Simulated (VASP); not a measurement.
# Band edges against the vacuum: Ge(110), part 2 of 3

Where do the bulk band edges lie against the vacuum outside Ge(110)?

VASP 6.6.1; PBEsol; plane waves and PAW (Ge).

So far. Step 2 (Relaxing the bulk crystal): The run ended after 2 ionic steps, 0.005 eV below its first step, once forces and stress met EDIFFG = -0.02. Step 3 (Band edges of the bulk): The run ends at a pressure of -0.23 GPa.

## (4) Surface relaxation

System of this step: Ge(110). The cell holds 18 atoms: 18 Ge. Cell: a = 4.036 Å, b = 5.708 Å, c = 32.145 Å, α = 90.0°, β = 90.0°, γ = 90.0°. It derives from Ge. 9 layers, cut at this functional's lattice. Vacuum lies along c.

All atoms relax at the fixed cell.

INCAR reads:

```
SYSTEM = Ge
PREC = Normal
ENCUT = 320
EDIFF = 1E-05
NELM = 120
ISMEAR = 0
SIGMA = 0.03
LREAL = Auto
ALGO = Fast
GGA = PS
NBANDS = 54
LORBIT = 11
LWAVE = .FALSE.
LCHARG = .FALSE.
KPAR = 2
NCORE = 2
IBRION = 2
NSW = 60
ISIF = 2
EDIFFG = -0.03
POTIM = 0.4
MAXMIX = 40
IDIPOL = 3
LDIPOL = .TRUE.
DIPOL = 0.5 0.5 0.5
```

POSCAR reads:

```
Ge
1.0
    4.0362870351      0.0000000000      0.0000000000
    0.0000000000      5.7081718666      0.0000000000
    0.0000000000      0.0000000000     32.1451481402
Ge
18
Direct
    0.7500000000      0.3750000000      0.7511288500
    0.2500000000      0.6250000000      0.7511288500
    0.2500000000      0.8750000000      0.6883466400
    0.7500000000      0.1250000000      0.6883466400
    0.7500000000      0.3750000000      0.6255644200
    0.2500000000      0.6250000000      0.6255644200
    0.2500000000      0.8750000000      0.5627822100
    0.7500000000      0.1250000000      0.5627822100
    0.7500000000      0.3750000000      0.5000000000
    0.2500000000      0.6250000000      0.5000000000
    0.2500000000      0.8750000000      0.4372177900
    0.7500000000      0.1250000000      0.4372177900
    0.7500000000      0.3750000000      0.3744355800
    0.2500000000      0.6250000000      0.3744355800
    0.2500000000      0.8750000000      0.3116533600
    0.7500000000      0.1250000000      0.3116533600
    0.7500000000      0.3750000000      0.2488711500
    0.2500000000      0.6250000000      0.2488711500
```

KPOINTS reads:

```
Automatic mesh
0
Gamma
6 4 1
0 0 0
```

The projector-augmented-wave data sets are Ge (PBE family, release 64).

Run with:

```
$ mpirun -np 4 vasp_std
```

The log of the run:

```text
[banner, memory and clock lines left out]
running    4 mpi-ranks, on    1 nodes
 distrk:  each k-point on    2 cores,    2 groups
 distr:  one band on    2 cores,    1 groups

 POSCAR found type information on POSCAR Ge
 POSCAR found :  1 types and      18 ions
 [... a notice as in an earlier step ...]

 LDA part: xc-table for (Slater+PW92), standard interpolation
 POSCAR, INCAR and KPOINTS ok, starting setup
 FFT: planning ... GRIDC
 FFT: planning ... GRID_SOFT
 FFT: planning ... GRID
 WAVECAR not read
 entering main loop
       N       E                     dE             d eps       ncg     rms          rms(c)
DAV:   1     0.277250992529E+03    0.27725E+03   -0.18470E+04  1296   0.689E+02
DAV:   2    -0.528522654490E+02   -0.33010E+03   -0.31813E+03  1712   0.147E+02
DAV:   3    -0.840925038004E+02   -0.31240E+02   -0.30632E+02  1608   0.475E+01
DAV:   4    -0.850864277626E+02   -0.99392E+00   -0.98871E+00  1744   0.899E+00
DAV:   5    -0.851097882053E+02   -0.23360E-01   -0.23335E-01  1696   0.130E+00    0.853E+00
RMM:   6    -0.844018516759E+02    0.70794E+00   -0.39229E-01  1296   0.146E+00    0.508E+00
RMM:   7    -0.843727220694E+02    0.29130E-01   -0.79642E-01  1308   0.209E+00    0.149E+00
RMM:   8    -0.840300681209E+02    0.34265E+00   -0.17238E-01  1324   0.100E+00    0.359E-01
RMM:   9    -0.840347651896E+02   -0.46971E-02   -0.30873E-02  1343   0.445E-01    0.149E-01
RMM:  10    -0.840345107214E+02    0.25447E-03   -0.47218E-03  1418   0.191E-01    0.693E-02
RMM:  11    -0.840352255927E+02   -0.71487E-03   -0.91654E-04  1330   0.871E-02    0.320E-02
RMM:  12    -0.840356984335E+02   -0.47284E-03   -0.75791E-04  1302   0.589E-02    0.188E-02
RMM:  13    -0.840361272320E+02   -0.42880E-03   -0.38796E-04  1234   0.362E-02    0.108E-02
RMM:  14    -0.840362962040E+02   -0.16897E-03   -0.99061E-05  1080   0.196E-02    0.539E-03
RMM:  15    -0.840363988432E+02   -0.10264E-03   -0.41167E-05   952   0.119E-02    0.302E-03
RMM:  16    -0.840364400829E+02   -0.41240E-04   -0.11549E-05   880   0.614E-03    0.203E-03
RMM:  17    -0.840364832532E+02   -0.43170E-04   -0.65698E-06   736   0.443E-03    0.123E-03
RMM:  18    -0.840365101771E+02   -0.26924E-04   -0.30865E-06   551   0.304E-03    0.706E-04
RMM:  19    -0.840365344355E+02   -0.24258E-04   -0.79006E-07   475   0.254E-03    0.340E-04
RMM:  20    -0.840365511381E+02   -0.16703E-04   -0.13116E-06   473   0.258E-03    0.186E-04
RMM:  21    -0.840365546639E+02   -0.35258E-05   -0.37114E-07   424   0.222E-03
   1 F= -.84036555E+02 E0= -.84033898E+02  d E =-.840366E+02
 curvature:   0.00 expect dE= 0.000E+00 dE for cont linesearch  0.000E+00
 trial: gam= 0.00000 g(F)=  0.140E-01 g(S)=  0.000E+00 ort = 0.000E+00 (trialstep = 0.100E+01)
 search vector abs. value=  0.140E-01
 bond charge predicted
       N       E                     dE             d eps       ncg     rms          rms(c)
DAV:   1    -0.840471716248E+02   -0.10620E-01   -0.12301E-01  1520   0.104E+00    0.130E-01
RMM:   2    -0.840477849098E+02   -0.61328E-03   -0.90957E-03  1297   0.266E-01    0.405E-02
RMM:   3    -0.840479992429E+02   -0.21433E-03   -0.14096E-03  1343   0.102E-01    0.198E-02
RMM:   4    -0.840479940681E+02    0.51748E-05   -0.24338E-04  1356   0.404E-02    0.897E-03
RMM:   5    -0.840480281098E+02   -0.34042E-04   -0.37616E-05   985   0.165E-02    0.271E-03
RMM:   6    -0.840480322420E+02   -0.41323E-05   -0.76966E-06   842   0.735E-03
   2 F= -.84048032E+02 E0= -.84045328E+02  d E =-.114776E-01
[...]
3 F= -.84056534E+02 E0= -.84053794E+02  d E =-.199793E-01
[...]
4 F= -.84058771E+02 E0= -.84056151E+02  d E =-.223732E-02
[...]
5 F= -.84059161E+02 E0= -.84056577E+02  d E =-.262686E-02
 curvature:  -1.37 expect dE=-0.699E-03 dE for cont linesearch -0.111E-05
 trial: gam= 0.12920 g(F)=  0.510E-03 g(S)=  0.000E+00 ort = 0.469E-04 (trialstep = 0.155E+01)
 search vector abs. value=  0.567E-03
 bond charge predicted
       N       E                     dE             d eps       ncg     rms          rms(c)
DAV:   1    -0.840597147544E+02   -0.55761E-03   -0.11539E-02  1426   0.329E-01    0.335E-02
RMM:   2    -0.840597954664E+02   -0.80712E-04   -0.79878E-04  1297   0.824E-02    0.501E-02
RMM:   3    -0.840597982223E+02   -0.27559E-05   -0.15008E-04  1297   0.351E-02    0.223E-02
RMM:   4    -0.840597739654E+02    0.24257E-04   -0.57677E-05  1176   0.202E-02    0.548E-03
RMM:   5    -0.840597889511E+02   -0.14986E-04   -0.86857E-06   831   0.828E-03    0.282E-03
RMM:   6    -0.840597891757E+02   -0.22456E-06   -0.16415E-06   594   0.398E-03
   6 F= -.84059789E+02 E0= -.84057251E+02  d E =-.628366E-03
 trial-energy change:   -0.000628  1 .order   -0.000617   -0.000797   -0.000437
 step:   3.4214(harm=  3.4214)  dis= 0.00437  next Energy=   -84.060043 (dE=-0.882E-03)
 reached required accuracy - stopping structural energy minimisation
```

It took 2.2 min on 4 MPI ranks of Intel Xeon Platinum 8259CL at 2.50GHz (Skylake/Cascade Lake), shared host; peak memory 0.93 GiB; 7 min of CPU time.

Parts of OUTCAR (step 4):

```text
  LATTYP: Found a simple orthorhombic cell.
 ALAT       =     4.0362870351
 B/A-ratio  =     1.4142135624
 C/A-ratio  =     7.9640391926

 Subroutine GETGRP returns: Found  8 space group operations
 (whereof  4 operations were pure point group operations)

The static configuration has the point symmetry C_2h.
 The point group associated with its full space group is D_2h.

 Found     12 irreducible k-points:

   k-points           NKPTS =     12   k-points in BZ     NKDIM =     12   number of bands    NBANDS=     54

   dimension x,y,z NGX =    18 NGY =   28 NGZ =  144
   dimension x,y,z NGXF=    36 NGYF=   56 NGZF=  288

   ENCUT  =  320.0 eV  23.52 Ry    4.85 a.u.   5.89  8.33 46.89*2*pi/ulx,y,z

   NELECT =      72.0000    total number of electrons

 dipolmoment           0.000000      0.000000     -0.000000 electrons x Angstroem

 E-fermi :  -0.3281

 k-point     1 :       0.0000    0.0000    0.0000
  band No.  band energies     occupation
    ...
     29      -1.5056      2.00000
     30      -1.0960      2.00000
     31      -1.0284      2.00000
     32      -1.0019      2.00000
     33      -0.5788      2.00000
     34      -0.2699      0.00609
     35      -0.1625      0.00000
     36      -0.1170      0.00000
     37       0.0824      0.00000
     38       0.4950      0.00000
    ...

 k-point     2 :       0.1667    0.0000    0.0000
  band No.  band energies     occupation
    ...
     32      -1.6473      2.00000
     33      -1.3352      2.00000
     34      -1.1781      2.00000
     35      -0.4598      2.00000
     36      -0.4022      1.99952
     37       0.0219      0.00000
     38       0.5926      0.00000
     39       1.4148      0.00000
     40       1.5089      0.00000
     41       1.5699      0.00000
    ...

  Total        0.1509418     -1.2503680      0.9668349      0.0000000      0.0000000      0.0000000
  in kB        0.3265318     -2.7049168      2.0915506      0.0000000      0.0000000      0.0000000
  external PRESSURE =      -0.0956114 kB  Pullay stress =       0.0000000 kB

  energy-cutoff  :      320.00
  volume of cell :      740.62
      direct lattice vectors                 reciprocal lattice vectors
     4.036287035  0.000000000  0.000000000     0.247752450  0.000000000  0.000000000
     0.000000000  5.708171867  0.000000000     0.000000000  0.175187437  0.000000000
     0.000000000  0.000000000 32.145148140     0.000000000  0.000000000  0.031108894

 POSITION                                       TOTAL-FORCE (eV/Angst)
 -----------------------------------------------------------------------------------
      3.02722      2.16947     24.14176         0.000000     -0.006551      0.017240
      1.00907      3.53870     24.14176        -0.000000      0.006551      0.017240
      1.00907      4.98029     22.14819        -0.000000      0.009245      0.020655
      3.02722      0.72788     22.14819        -0.000000     -0.009245      0.020655
      3.02722      2.13557     20.10966         0.000000     -0.001965      0.024886
      1.00907      3.57260     20.10966        -0.000000      0.001965      0.024886
      1.00907      4.99278     18.08526        -0.000000     -0.002370      0.003695
      3.02722      0.71539     18.08526        -0.000000      0.002370      0.003695
      3.02722      2.14435     16.07257        -0.000000     -0.004375      0.000000
      1.00907      3.56383     16.07257        -0.000000      0.004375      0.000000
      1.00907      4.99278     14.05988        -0.000000     -0.002370     -0.003695
      3.02722      0.71539     14.05988        -0.000000      0.002370     -0.003695
      3.02722      2.13557     12.03549        -0.000000     -0.001965     -0.024886
      1.00907      3.57260     12.03549        -0.000000      0.001965     -0.024886
      1.00907      4.98029      9.99695         0.000000      0.009245     -0.020655
      3.02722      0.72788      9.99695         0.000000     -0.009245     -0.020655
      3.02722      2.16947      8.00339         0.000000     -0.006551     -0.017240
      1.00907      3.53870      8.00339        -0.000000      0.006551     -0.017240
 -----------------------------------------------------------------------------------
    total drift:                                0.000000      0.000000     -0.000000

  FREE ENERGIE OF THE ION-ELECTRON SYSTEM (eV)
  ---------------------------------------------------
  free  energy   TOTEN  =       -84.0597891757 eV

  energy  without entropy=      -84.0547123464  energy(sigma->0) =      -84.05725076

 vacuum level on the upper side and lower side of the slab         4.421         4.421

 total charge
# of ion       s       p       d       tot
------------------------------------------
    1        1.194   1.114   0.045   2.353
    2        1.194   1.114   0.045   2.353
    3        1.165   1.179   0.059   2.403
    4        1.165   1.179   0.059   2.403
    5        1.155   1.205   0.057   2.416
    6        1.155   1.205   0.057   2.416
    7        1.147   1.224   0.057   2.427
    8        1.147   1.224   0.057   2.427
    9        1.143   1.228   0.058   2.430
   10        1.143   1.228   0.058   2.430
   11        1.147   1.224   0.057   2.427
   12        1.147   1.224   0.057   2.427
   13        1.155   1.205   0.057   2.416
   14        1.155   1.205   0.057   2.416
   15        1.165   1.179   0.059   2.403
   16        1.165   1.179   0.059   2.403
   17        1.194   1.114   0.045   2.353
   18        1.194   1.114   0.045   2.353
--------------------------------------------------
tot         20.930  21.345   0.984  43.260

[... 1 part as in an earlier step ...]

[... 7 further parts left out ...]
```

The run keeps the 8 symmetry operations of its start, so it cannot find a distortion of lower symmetry.

Step by step:

```csv
step,energy less that of the first step (eV),largest force (eV/Å)
1,0.0000,0.2228
2,-0.0115,0.1624
3,-0.0200,0.1155
4,-0.0222,0.0560
5,-0.0226,0.0426
6,-0.0232,0.0250
```

The atoms that moved most (Å):

```csv
atom,dx,dy,dz,length
Ge1,0.000,0.029,-0.003,0.029
Ge17,0.000,0.029,0.003,0.029
Ge18,0.000,-0.029,0.003,0.029
Ge2,0.000,-0.029,-0.003,0.029
Ge16,0.000,0.014,-0.021,0.026
Ge15,0.000,-0.014,-0.021,0.026
Ge4,0.000,0.014,0.021,0.026
Ge3,0.000,-0.014,0.021,0.026
```

Final coordinates:

```xyz
18
Lattice="4.0363 0.0000 0.0000 0.0000 5.7082 0.0000 0.0000 0.0000 32.1451" Properties=species:S:1:pos:R:3
Ge    3.0272    2.1695   24.1418
Ge    1.0091    3.5387   24.1418
Ge    1.0091    4.9803   22.1482
Ge    3.0272    0.7279   22.1482
Ge    3.0272    2.1356   20.1097
Ge    1.0091    3.5726   20.1097
Ge    1.0091    4.9928   18.0853
Ge    3.0272    0.7154   18.0853
Ge    3.0272    2.1443   16.0726
Ge    1.0091    3.5638   16.0726
Ge    1.0091    4.9928   14.0599
Ge    3.0272    0.7154   14.0599
Ge    3.0272    2.1356   12.0355
Ge    1.0091    3.5726   12.0355
Ge    1.0091    4.9803    9.9970
Ge    3.0272    0.7279    9.9970
Ge    3.0272    2.1695    8.0034
Ge    1.0091    3.5387    8.0034
```

Numbers from this step:

```yaml
electronic_cycles: 48
electrons: 72
free_energy_toten: -84.0598 eV
energy_at_zero_smearing: -84.0573 eV
fermi_energy: -0.3281 eV
dipole_moment: 0, 0, 0 e·Å
```

The run ended after 6 ionic steps, 0.023 eV below its first step, once the forces on the free atoms met EDIFFG = -0.03.

[end of part 2 of 3]

[Lines on the potential files, build, host, timing and source positions are cut from VASP's logs without a mark.]

[Logs are printed without paths, hosts, clocks, repeated set-up lines and the standing remarks that a program may print on its own settings, such as how far it seeks lower states.]

[Hosts, paths, dates, database ids (printed as entryN), source tags and the programs' standing remarks are cut or masked in the printed files.]

[Runs that stopped without an error message from VASP are left out.]

[In band tables of VASP the shares of atoms and orbitals are scaled to a sum of 1 inside the atoms' spheres.]
